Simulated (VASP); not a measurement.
Method: PBE GGA, VASP's PBE PAW potentials (set 64) (plane waves; VASP).

The input files of a VASP run:

INCAR:
```
LWAVE = F
PREC = Normal
ENCUT = 400   # plane-wave cut-off (eV)
IDIPOL = 3
SIGMA = 0.05   # width (eV)
LORBIT = 11   # lm-projected
NELMIN = 4
GGA = PE   # PBE
LDIPOL = T
NELM = 100   # most electronic steps
DIPOL = 0.5 0.5 0.5
ALGO = Normal   # blocked Davidson
SYSTEM = MgTe(110) slab
EDIFF = 1E-6   # SCF stop (eV)
LCHARG = F
LASPH = T   # aspherical one-centre terms
ISMEAR = 0   # Gaussian
LREAL = Auto
LVHAR = T
LMAXMIX = 4
```

File KPOINTS:
```
Automatic mesh
0
Gamma
3 3 1
0 0 0
```

### POSCAR
```
MgTe(110) slab
1
    7.9836049726     0.0000000000     0.0000000000
    0.0000000000     7.4946170146     0.0000000000
    0.0000000000     0.0000000000    31.3282941561
Mg Te
14 14
Direct
  0.1093108801   0.0373283312   0.2971119394
  0.8906891199   0.5373283312   0.2971119394
  0.6678730517   0.9880496252   0.3494449705
  0.3321269483   0.4880496252   0.3494449705
  0.1675868874   0.9925224169   0.4273768535
  0.8324131126   0.4925224169   0.4273768535
  0.6704450787   0.9918012961   0.5000000000
  0.3295549213   0.4918012961   0.5000000000
  0.1675868874   0.9925224169   0.5726231465
  0.8324131126   0.4925224169   0.5726231465
  0.6678730517   0.9880496252   0.6505550295
  0.3321269483   0.4880496252   0.6505550295
  0.1093108801   0.0373283312   0.7028880606
  0.8906891199   0.5373283312   0.7028880606
  0.1848954356   0.3790813097   0.2732357843
  0.8151045644   0.8790813097   0.2732357843
  0.6693014020   0.3687879247   0.3531856641
  0.3306985980   0.8687879247   0.3531856641
  0.1671547953   0.3701373736   0.4253845352
  0.8328452047   0.8701373736   0.4253845352
  0.6634976758   0.3683847415   0.5000000000
  0.3365023242   0.8683847415   0.5000000000
  0.1671547953   0.3701373736   0.5746154648
  0.8328452047   0.8701373736   0.5746154648
  0.6693014020   0.3687879247   0.6468143359
  0.3306985980   0.8687879247   0.6468143359
  0.1848954356   0.3790813097   0.7267642157
  0.8151045644   0.8790813097   0.7267642157
```

POTCAR, in this order: Mg Te (PBE.64 set). Program: vasp_std. Read from the step before: WAVECAR.

Unless said otherwise, spin-orbit coupling is left out, though it shifts the bands of the heavy elements here.

### Question
Predict the energy per atom (σ→0), band gap (on the k-mesh).

### Answer

```json
{
  "energy per atom (σ→0)": "-3.127 eV/atom",
  "band gap (on the k-mesh)": "2.52 eV"
}
```

File OSZICAR:
```
       N       E                     dE             d eps       ncg     rms          rms(c)
DAV:   1    -0.875461819742E+02   -0.87546E+02   -0.82587E-05   625   0.369E-02    0.185E-02
DAV:   2    -0.875461781817E+02    0.37925E-05   -0.32342E-05   642   0.170E-02    0.884E-03
DAV:   3    -0.875461756169E+02    0.25648E-05   -0.21422E-06   544   0.675E-03    0.884E-03
DAV:   4    -0.875461738600E+02    0.17569E-05   -0.57728E-06   584   0.961E-03    0.474E-03
DAV:   5    -0.875461743570E+02   -0.49697E-06   -0.46188E-06   642   0.483E-03
   1 F= -.87546174E+02 E0= -.87546174E+02  d E =-.692522E-13
```

The cell is a thin slab with vacuum, built from MgTe (wurtzite): (110) face.
